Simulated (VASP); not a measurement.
# LuSe (I4/mmm) in VASP: notebook, part 2 of 2

VASP 6.6.1.

### 4 Single point, PBEsol (22.53 Å³/atom)

This run uses another cell than the first one, of 22.53 Å³/atom.

File INCAR:

```
PREC     = Accurate       # precision mode
ENCUT    = 520            # plane-wave cutoff, eV
EDIFF    = 1E-6           # SCF threshold, eV
ISMEAR   = 0              # smearing method
SIGMA    = 0.15           # smearing width, eV
LREAL    = F              # projectors in reciprocal space
LASPH    = T              # aspherical terms in the spheres
NELM     = 80             # most SCF steps
ALGO     = Normal         # electronic algorithm
ISIF     = 2              # what is computed and relaxed
LWAVE    = F              # write WAVECAR
LCHARG   = T              # write CHGCAR
GGA      = PS             # functional
LELF     = T              # ELF
LVHAR    = T            
NBANDS   = 22             # bands
```

File KPOINTS:

```
regular mesh
0
Gamma
  16 16 16
```

File POSCAR:

```
LuSe
1.0
    0.0000000000      2.7992174452      2.8750762380
    2.7992174452      0.0000000000      2.8750762380
    2.7992174452      2.7992174452      0.0000000000
Lu Se
1 1
Direct
    0.5000000000      0.5000000000      0.5000000000
    0.0000000000      0.0000000000      0.0000000000
```

Potentials or basis: VASP PAW PBE potentials, release 64 (Lu, Se).

The run is started by

```console
$ cat potpaw_PBE.64/Lu/POTCAR potpaw_PBE.64/Se/POTCAR > POTCAR
$ mpirun -np 1 vasp_std > vasp.out
```

OUTCAR:

```text
PREC = Accurate
   ENCUT = 520
   EDIFF = 1E-6
   ISMEAR = 0
   LREAL = F
   LASPH = T
   NELM = 80
   ISIF = 2
   GGA = PS

 ion  position               nearest neighbor table
   1  0.500  0.500  0.500-   2 2.80   2 2.80   2 2.80   2 2.80   2 2.88   2 2.88
   2  0.000  0.000  0.000-   1 2.80   1 2.80   1 2.80   1 2.80   1 2.88   1 2.88

  LATTYP: Found a body centered tetragonal cell.
 ALAT       =     3.9586912750
 C/A-ratio  =     1.4525387499

  Lattice vectors:

 A1 = (  -2.7992174452,   0.0000000000,   2.8750762380)
 A2 = (   2.7992174452,   0.0000000000,   2.8750762380)
 A3 = (   0.0000000000,   2.7992174452,  -2.8750762380)

Analysis of symmetry for initial positions (statically):
=====================================================================
 Subroutine PRICEL returns:
 Original cell was already a primitive cell.

 Routine SETGRP: Setting up the symmetry group for a
 body centered tetragonal supercell.

 Subroutine GETGRP returns: Found 16 space group operations
 (whereof 16 operations were pure point group operations)
 out of a pool of 16 trial point group operations.

The static configuration has the point symmetry D_4h.

Analysis of symmetry for dynamics (positions and initial velocities):
=====================================================================
 Subroutine PRICEL returns:
 Original cell was already a primitive cell.

 Routine SETGRP: Setting up the symmetry group for a
 body centered tetragonal supercell.

 Subroutine GETGRP returns: Found 16 space group operations
 (whereof 16 operations were pure point group operations)
 out of a pool of 16 trial point group operations.

The dynamic configuration has the point symmetry D_4h.

 Subroutine INISYM returns: Found 16 space group operations
 (whereof 16 operations are pure point group operations),
 and found     1 'primitive' translations

----------------------------------------------------------------------------------------

                                     Primitive cell

  volume of cell :      45.0560

  direct lattice vectors                    reciprocal lattice vectors
     0.000000000  2.799217445  2.875076238    -0.178621350  0.178621350  0.173908432
     2.799217445  0.000000000  2.875076238     0.178621350 -0.178621350  0.173908432
     2.799217445  2.799217445  0.000000000     0.178621350  0.178621350 -0.173908432

  length of vectors
     4.012690080  4.012690080  3.958691275     0.306684392  0.306684392  0.306684392

  position of ions in fractional coordinates (direct lattice)
     0.500000000  0.500000000  0.500000000
     0.000000000  0.000000000  0.000000000

  ion indices of the primitive-cell ions
   primitive index   ion index
                 1           1
                 2           2

----------------------------------------------------------------------------------------

 KPOINTS: regular mesh

Automatic generation of k-mesh.
 Grid dimensions read from file:
 generate k-points for:   16   16   16

 Generating k-lattice:

  Cartesian coordinates                     Fractional coordinates (reciprocal lattice)
    -0.011163834  0.011163834  0.010869277     0.062500000 -0.000000000  0.000000000
     0.011163834 -0.011163834  0.010869277    -0.000000000  0.062500000  0.000000000
     0.011163834  0.011163834 -0.010869277     0.000000000  0.000000000  0.062500000

  Length of vectors
     0.019167774  0.019167774  0.019167774

  Shift w.r.t. Gamma in fractional coordinates (k-lattice)
     0.000000000  0.000000000  0.000000000

 Subroutine IBZKPT returns following result:
 ===========================================

 Found    349 irreducible k-points:

 Following reciprocal coordinates:
            Coordinates               Weight
  0.000000  0.000000  0.000000      1.000000
  0.062500 -0.000000  0.000000      8.000000
  0.125000 -0.000000  0.000000      8.000000
  0.187500 -0.000000  0.000000      8.000000
  0.250000 -0.000000  0.000000      8.000000
  0.312500 -0.000000  0.000000      8.000000
[... 16 lines left out ...]
 -0.125000  0.062500  0.000000      8.000000
 -0.062500  0.062500  0.000000      4.000000
 [... further k-points ...]
   k-points           NKPTS =    349   k-points in BZ     NKDIM =    349   number of bands    NBANDS=     22
   number of dos      NEDOS =    301   number of ions     NIONS =      2
   total plane-waves  NPLWV =  27000
   dimension x,y,z NGX =    30 NGY =   30 NGZ =   30
   dimension x,y,z NGXF=    60 NGYF=   60 NGZF=   60
   ions per type =               1   1
   NGX,Y,Z   is equivalent  to a cutoff of  12.43, 12.43, 12.60 a.u.
   NGXF,Y,Z  is equivalent  to a cutoff of  24.86, 24.86, 25.20 a.u.
 SYSTEM =  unknown system
   PREC   = accura    normal or accurate (medium, high low for compatibility)
   ISTART =      0    job   : 0-new  1-cont  2-samecut
   ICHARG =      2    charge: 1-file 2-atom 10-const
   ISPIN  =      1    spin polarized calculation?
   LNONCOLLINEAR =      F non collinear calculations
   LSORBIT =      F    spin-orbit coupling
   LASPH  =      T    aspherical Exc in radial PAW
   ENCUT  =  520.0 eV  38.22 Ry    6.18 a.u.   7.46  7.46  7.36*2*pi/ulx,y,z
   NELM   =     80;   NELMIN=  2; NELMDL= -5     # of ELM steps
   EDIFF  = 0.1E-05   stopping-criterion for ELM
   LREAL  =      F    real-space projection
   EDIFFG = 0.1E-04   stopping-criterion for IOM
   NSW    =      0    number of steps for IOM
   IBRION =     -1    ionic relax: 0-MD 1-quasi-New 2-CG
   NFREE  =      0    steps in history (QN), initial steepest desc. (CG)
   ISIF   =      2    stress and relaxation
   ISYM   =      2    0-nonsym 1-usesym 2-fastsym
   POTIM  = 0.5000    time-step for ionic-motion
   TEBEG  =    0.0;   TEEND  =   0.0 temperature during run
   PSTRESS=    0.0 pullay stress
   NELECT =      31.0000    total number of electrons
   NUPDOWN=      -1.0000    fix difference up-down
   EMIN   =  10.00;   EMAX   =-10.00  energy-range for DOS
   EFERMI =   0.00;   METHOD = LEGACY
   ISMEAR =     0;   SIGMA  =   0.15  broadening in eV -4-tet -1-fermi 0-gaus
   EFERMI_NEDOS =   21; number of points for ismear=-14 and -15
   IALGO  =     38    algorithm
   IMIX   =      4    mixing-type and parameters
     AMIX     =   0.40;   BMIX     =  1.00
     AMIX_MAG =   1.60;   BMIX_MAG =  1.00
  volume/ion in A,a.u.               =      22.53       152.03
  Fermi-wavevector in a.u.,A,eV,Ry     =   1.445255  2.731136 28.419337  2.088762
  Thomas-Fermi vector in A             =   2.563458
   LORBIT       =      0    0 simple, 1 ext, 2 COOP (PROOUT), +10 PAW based schemes
   GGA     = PS    functional components
   LHFCALC =     F    Hartree Fock is set to
   AEXX    =    0.0000 exact exchange contribution
   IVDW    =     0    specifies the selected vdW correction
   LEPSILON=     F    determine dielectric tensor
   LRPA    =     F    only Hartree local field effects (RPA)
 non-spin polarized calculation
 Gauss-broadening in eV      SIGMA  =   0.15
  energy-cutoff  :      520.00
  volume of cell :       45.06
 maximum number of plane-waves:      1243
 NGX is ok and might be reduce to    30
   NGX = 15   NGY = 15   NGZ = 15

 number of electron      31.0000008 magnetization

 Free energy of the ion-electron system (eV)
  ---------------------------------------------------
  ext. energy  EPLUGINS =         0.00000000
  ---------------------------------------------------
  free energy    TOTEN  =       -11.99960718 eV

  energy without entropy =      -11.98783992  energy(sigma->0) =      -11.99372355

 E-fermi :   5.4877     XC(G=0): -11.0519

 val. band max:        5.4859773006   @ k =  -0.3750   0.0000   0.3125
 cond. band min:       5.4961745314   @ k =  -0.0625   0.0625   0.0000
 fundamental gap:      0.0101972309
 Fermi energy:         5.4877150062

 k-point     1 :       0.0000    0.0000    0.0000
  band No.  band energies     occupation
      1     -51.9539      2.00000
      2     -22.6175      2.00000
      3     -22.6096      2.00000
      4     -22.6096      2.00000
      5     -10.2212      2.00000
      6      -0.8024      2.00000
[... 14 lines left out ...]
     21       6.2216      0.00000
     22      11.9325      0.00000

 k-point     2 :       0.0625   -0.0000    0.0000
  band No.  band energies     occupation
      1     -51.9537      2.00000
      2     -22.6209      2.00000
      3     -22.6133      2.00000
      4     -22.6100      2.00000
      5     -10.1829      2.00000
      6      -0.8082      2.00000
[... 14 lines left out ...]
     21       6.4211      0.00000
     22      12.1103      0.00000
[... 523 lines left out ...]
     21       7.7864      0.00000
     22      12.9352      0.00000

 k-point    24 :      -0.0625    0.0625    0.0000
  band No.  band energies     occupation
      1     -51.9535      2.00000
      2     -22.6262      2.00000
      3     -22.6212      2.00000
      4     -22.6093      2.00000
      5     -10.1160      2.00000
      6      -0.8189      2.00000
[... 14 lines left out ...]
     21       6.9255      0.00000
     22      12.4030      0.00000

 [... further k-points ...]
[... 5 lines left out ...]
  --------------------------------------------------------------------------------------
  -------------------------------------------------------------------------------------
  Total       -0.6595012     -0.6595012     -1.8609207      0.0000000      0.0000000     -0.0000000
  in kB      -23.4516567    -23.4516567    -66.1737592      0.0000000      0.0000000     -0.0000000
  external PRESSURE =     -37.6923575 kB  Pullay stress =       0.0000000 kB

 VOLUME and BASIS-vectors are now :
 -----------------------------------------------------------------------------
  energy-cutoff  :      520.00
  volume of cell :       45.06
      direct lattice vectors                 reciprocal lattice vectors
     0.000000000  2.799217445  2.875076238    -0.178621350  0.178621350  0.173908432
     2.799217445  0.000000000  2.875076238     0.178621350 -0.178621350  0.173908432
     2.799217445  2.799217445  0.000000000     0.178621350  0.178621350 -0.173908432

 POSITION                                       TOTAL-FORCE (eV/Angst)
 -----------------------------------------------------------------------------------
      2.79922      2.79922      2.87508        -0.000000      0.000000      0.000000
      0.00000      0.00000      0.00000         0.000000     -0.000000     -0.000000
 -----------------------------------------------------------------------------------
    total drift:                                0.000000     -0.000000      0.000000

  FREE ENERGIE OF THE ION-ELECTRON SYSTEM (eV)
  ---------------------------------------------------
  free  energy   TOTEN  =       -11.9996071815 eV

  energy  without entropy=      -11.9878399206  energy(sigma->0) =      -11.99372355
```

Wall time 3.2 min (1 thread of Intel Xeon 6975P-C (Granite Rapids), shared host); peak memory 0.48 GiB.

Results:

* Free energy: -11.9996 eV
* Pressure: -3.8 GPa
* Band gap on the k mesh: zero (an odd number of electrons rules out a gap without spin polarisation)

Caveat: the cell stands under tension; the PAW data sets were made with another functional, which shifts forces and pressure a little; spin-orbit coupling is left out, which moves the levels of the heavy elements; an odd number of electrons without spin polarisation forces a metal; a magnetic or distorted state may lie lower.

### 5 Single point, PBEsol (22.53 Å³/atom)

This run uses another cell than the first one, of 22.53 Å³/atom.

File INCAR:

```
PREC = Accurate ; ENCUT = 520
EDIFF = 1E-7 ; ISMEAR = 0
SIGMA = 0.15 ; LREAL = False
LASPH = True ; NELM = 80
ALGO = Normal ; ISIF = 2
LWAVE = False ; LCHARG = False
GGA = PS ; NBANDS = 22
```

KPOINTS is that of step 4.

File POSCAR:

```
LuSe
1.0
    0.0000000000      2.7744087685      2.9267238099
    2.7744087685      0.0000000000      2.9267238099
    2.7744087685      2.7744087685      0.0000000000
Lu Se
1 1
Direct
    0.5000000000      0.5000000000      0.5000000000
    0.0000000000      0.0000000000      0.0000000000
```

The run is started by

```console
$ cat potpaw_PBE.64/Lu/POTCAR potpaw_PBE.64/Se/POTCAR > POTCAR
$ mpirun -np 1 vasp_std > vasp.out
```

Run time: 3.7 min. Hardware: 1 thread of Intel Xeon 6975P-C (Granite Rapids), shared host; peak memory 0.47 GiB.

It converged, with:

| Item | Value |
| --- | --- |
| Free energy | -11.9689 eV |
| Pressure | -3.2 GPa |
| Band gap on the k mesh | zero (an odd number of electrons rules out a gap without spin polarisation) |

Stress tensor (GPa, compression positive):
```
-0.55  0.00  0.00
 0.00 -0.55  0.00
 0.00  0.00 -8.45
```

Levels at points of the mesh, in eV from the Fermi level:
```tsv
k point	band 12	band 13	band 14	band 15	band 16	band 17	band 18	band 19	band 20	band 21
(0.00, 0.00, 0.00)	-6.13	-3.04	-2.94	-2.94	-0.52	-0.32	-0.03	-0.03	0.80	0.84
(0.50, 0.00, 0.00)	-6.13	-6.12	-5.09	-5.08	1.46	2.47	2.52	2.71	5.10	5.72
(0.50, 0.50, 0.00)	-6.15	-6.13	-3.89	-3.89	-2.29	1.04	1.78	3.61	3.61	3.79
(0.50, 0.00, 0.50)	-6.13	-5.92	-4.18	-4.10	-2.29	0.83	1.99	3.34	3.78	4.00
```

Caveat: the stress differs along the axes, from -8 to -1 GPa; the PAW data sets were made with another functional, which shifts forces and pressure a little; spin-orbit coupling is left out, which moves the levels of the heavy elements; an odd number of electrons without spin polarisation forces a metal; a magnetic or distorted state may lie lower.

### 6 The runs side by side

```csv
cell,gap on the mesh (eV),pressure (GPa)
"a = 3.872, b = 3.872, c = 3.820 Å, angles 60.4, 60.4, 59.1°, 2 atoms",none,6.5
"a = 3.977, b = 3.977, c = 4.030 Å, angles 59.6, 59.6, 60.9°, 2 atoms",none,-3.8
"a = 4.013, b = 4.013, c = 3.959 Å, angles 60.4, 60.4, 59.1°, 2 atoms",none,-3.8
"a = 4.033, b = 4.033, c = 3.924 Å, angles 60.9, 60.9, 58.2°, 2 atoms",none,-3.2
```

Alike in all rows: task single point; level PBEsol; potentials or basis VASP PAW PBE potentials, release 64 (Lu, Se); no spin polarisation; k mesh 16 × 16 × 16; cutoff (eV) 520; smearing gaussian 0.15 eV.

Caveats: the PAW data sets were made with another functional, which shifts forces and pressure a little; spin-orbit coupling is left out, which moves the levels of the heavy elements; an odd number of electrons without spin polarisation forces a metal; a magnetic or distorted state may lie lower; the cell stands under tension (at least some runs); the stress differs along the axes, from 2 to 9 GPa (at least some runs); the stress differs along the axes, from -8 to -1 GPa (at least some runs).

Total energies depend on the potentials used, so only differences within one code and one set of settings carry meaning.
